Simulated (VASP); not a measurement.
Computed with PBEsol GGA, VASP's PBE PAW potentials (set 64) (plane waves; VASP).

VASP input:

### POSCAR
```
C
1.0
  2.4648607685   0.0000000000   0.0000000000
  0.0000000000   2.4648607685   0.0000000000
  0.0000000000   0.0000000000   3.5732242328
C
4
Cartesian
  0.0000000000   0.0000000000   0.0000000000
  1.2324303842   0.0000000000   0.8933060582
  1.2324303842   1.2324303842   1.7866121164
  0.0000000000   1.2324303842   2.6799181746
```

File KPOINTS_OPT:
```
k-points along high-symmetry lines
15
Line-mode
Reciprocal
  0.000000   0.000000   0.000000 ! GAMMA
  0.500000   0.500000   0.000000 ! S

  0.000000   0.000000   0.000000 ! GAMMA
  0.000000   0.000000   0.500000 ! Z

  0.000000   0.000000   0.000000 ! GAMMA
  0.500000   0.000000   0.000000 ! X

  0.000000   0.000000   0.000000 ! GAMMA
  0.000000   0.500000   0.000000 ! Y

  0.000000   0.000000   0.000000 ! GAMMA
  0.500000   0.000000   0.500000 ! U

  0.000000   0.000000   0.000000 ! GAMMA
  0.000000   0.500000   0.500000 ! T

  0.500000   0.500000   0.000000 ! S
  0.500000   0.500000   0.500000 ! R

  0.000000   0.000000   0.500000 ! Z
  0.500000   0.500000   0.500000 ! R
```

**INCAR**
```
ALGO = Normal
EDIFF = 1E-6
ENCUT = 520
GGA = PS
ISIF = 2
ISMEAR = 0
LASPH = .TRUE.
LCHARG = .FALSE.
LORBIT = 11
LREAL = .FALSE.
LWAVE = .TRUE.
NELM = 100
PREC = Accurate
SIGMA = 0.05
SYSTEM = C
```

**KPOINTS**
```
K-points
0
Gamma
  9 9 6
```

POTCAR, in this order: C (PBE.64 set). Program: vasp_std.

The run wrote:

File OSZICAR:
```
       N       E                     dE             d eps       ncg     rms          rms(c)
DAV:   1     0.287125064365E+02    0.28713E+02   -0.88817E+03  1440   0.131E+03
DAV:   2    -0.376207428683E+02   -0.66333E+02   -0.61540E+02  1972   0.219E+02
DAV:   3    -0.399153115777E+02   -0.22946E+01   -0.22816E+01  1860   0.392E+01
DAV:   4    -0.399344423238E+02   -0.19131E-01   -0.19116E-01  1772   0.394E+00
DAV:   5    -0.399347539108E+02   -0.31159E-03   -0.31146E-03  1836   0.449E-01    0.837E+00
DAV:   6    -0.388170212939E+02    0.11177E+01   -0.73492E-01  1560   0.688E+00    0.495E+00
DAV:   7    -0.384295042283E+02    0.38752E+00   -0.83567E-01  1636   0.750E+00    0.106E+00
DAV:   8    -0.384302894055E+02   -0.78518E-03   -0.14314E-02  1748   0.103E+00    0.363E-02
DAV:   9    -0.384303245859E+02   -0.35180E-04   -0.10243E-04  1712   0.994E-02    0.236E-02
DAV:  10    -0.384303409748E+02   -0.16389E-04   -0.11251E-05  1712   0.356E-02    0.286E-03
DAV:  11    -0.384303406652E+02    0.30965E-06   -0.40378E-07  1256   0.545E-03
   1 F= -.38430341E+02 E0= -.38430341E+02  d E =-.827518E-16
       N       E                     dE             ncg
       N       E                     dE             ncg
```

**OUTCAR**
```
------------------------ aborting loop because EDIFF is reached ----------------------------------------
  FORCE on cell =-STRESS in cart. coord.  units (eV):
  Direction    XX          YY          ZZ          XY          YZ          ZX
  --------------------------------------------------------------------------------------
  Total        3.4277153      3.4277153      0.1125470      0.0000000      0.0000000      0.0000000
  in kB      252.9707277    252.9707277      8.3061417      0.0000000      0.0000000      0.0000000
  external PRESSURE =     171.4158657 kB  Pullay stress =       0.0000000 kB
  volume of cell :       21.71
      direct lattice vectors                 reciprocal lattice vectors
     2.464860768  0.000000000  0.000000000     0.405702429  0.000000000  0.000000000
     0.000000000  2.464860768  0.000000000     0.000000000  0.405702429  0.000000000
     0.000000000  0.000000000  3.573224233     0.000000000  0.000000000  0.279859291
 POSITION                                       TOTAL-FORCE (eV/Angst)
 -----------------------------------------------------------------------------------
      0.00000      0.00000      0.00000         0.000000     -0.000000     -0.000000
      1.23243      0.00000      0.89331         0.000000      0.000000     -0.000000
      1.23243      1.23243      1.78661         0.000000     -0.000000     -0.000000
      0.00000      1.23243      2.67992        -0.000000      0.000000      0.000000
 -----------------------------------------------------------------------------------
    total drift:                                0.000000     -0.000000      0.000000
  FREE ENERGIE OF THE ION-ELECTRON SYSTEM (eV)
  ---------------------------------------------------
  free  energy   TOTEN  =       -38.4303406652 eV

  energy  without entropy=      -38.4303406652  energy(sigma->0) =      -38.43034067

 total charge

# of ion       s       p       d       tot
------------------------------------------
    1        0.831   1.789   0.000   2.621
    2        0.831   1.789   0.000   2.621
    3        0.831   1.789   0.000   2.621
    4        0.831   1.789   0.000   2.621
--------------------------------------------------
tot          3.326   7.157   0.000  10.482
```
(Selected blocks of OUTCAR.)

The compound is C in the diamond structure. This cell is a film held at an in-plane strain of -2 % and -2 %.
